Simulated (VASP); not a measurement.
VASP runs on SrCaI4 (space group P1) share one base input (PBEsol GGA, plane waves, VASP's PBE PAW potentials (set 64)) and change the settings named in each case.

File POSCAR:
```
SrCaI4
1
    7.2807400000     0.0000000000     0.0000000000
    0.0000000000     4.6621100000     0.0000000000
   -0.0319580000     0.0000000000     8.1092870000
Sr Ca I
1 1 4
Direct
  0.0013220000   0.0030840000  -0.0016910000
  0.0012430000   0.5000920000   0.4981980000
  0.2381530000  -0.0013490000   0.3471840000
  0.7610000000   0.0030440000   0.6527510000
  0.2496040000   0.5004610000   0.8244860000
  0.7486790000   0.4946680000   0.1790710000
```

File KPOINTS:
```
kpoints
0
G
2 3 2
0 0 0
```

**INCAR**
```
! general
SYSTEM  = SrCaI4
PREC    = Accurate
ENCUT   = 300
LREAL   = .False.
LASPH   = .True.   ! aspherical one-centre terms

! electronic loop
EDIFF   = 1E-6   ! SCF stop (eV)
NELM    = 100   ! most electronic steps
ALGO    = Normal   ! blocked Davidson
LMAXMIX = 4   ! l cut-off of mixed one-centre charges

! smearing
ISMEAR  = 0   ! Gaussian
SIGMA   = 0.01   ! width (eV)

! functional
GGA     = PS   ! PBEsol

! ions
ISIF    = 2

! output
LWAVE   = .False.
LCHARG  = .False.
```

POTCAR, in this order: Sr_sv Ca_sv I (PBE.64 set). Program: vasp_std.

| change | E(σ→0) (eV/atom) | pressure (GPa) | largest force (eV/Å) |
|---|---|---|---|
| base run | -3.4727 | -0.86 | 0.225 |
| GGA removed, POTCAR Sr_sv Ca_sv I (LDA.64 set) | -3.6583 | -1.87 | 0.320 |
| GGA_COMPAT = .FALSE., LNONCOLLINEAR = .TRUE., LSORBIT = .TRUE., MAGMOM = 0.0 0.0 0.0 0.0 0.0 0.0 0.0 0.0 0.0 0.0 0.0 0.0 0.0 0.0 0.0 0.0 0.0 0.0, program vasp_ncl | -3.5713 | -0.83 | 0.216 |
| KPOINTS 2×2×2 Γ-centred mesh | -3.4469 | (withheld) | (withheld) |

Question: Fill in the missing entries.

Answer: 
- KPOINTS 2×2×2 Γ-centred mesh, pressure (GPa): -0.66
- KPOINTS 2×2×2 Γ-centred mesh, largest force (eV/Å): 0.254

Energies of different potentials or functionals have different zeros.  Unless said otherwise, spin-orbit coupling is left out, though it shifts the bands of the heavy elements here. At 300 eV the pressure can carry a Pulay error.

Left out are runs that ran out of time, are held back, or changed the cell or the kind of run, fixed moments of cells without a moment, rows past the twelfth, gaps on odd meshes, pressures of charged cells and columns that move by less than the noise.

The structure comes from a computed database's SrCaI4 entry; how it stands against other phases isn't given here. The cell was not relaxed at this level, its atoms were moved at random.
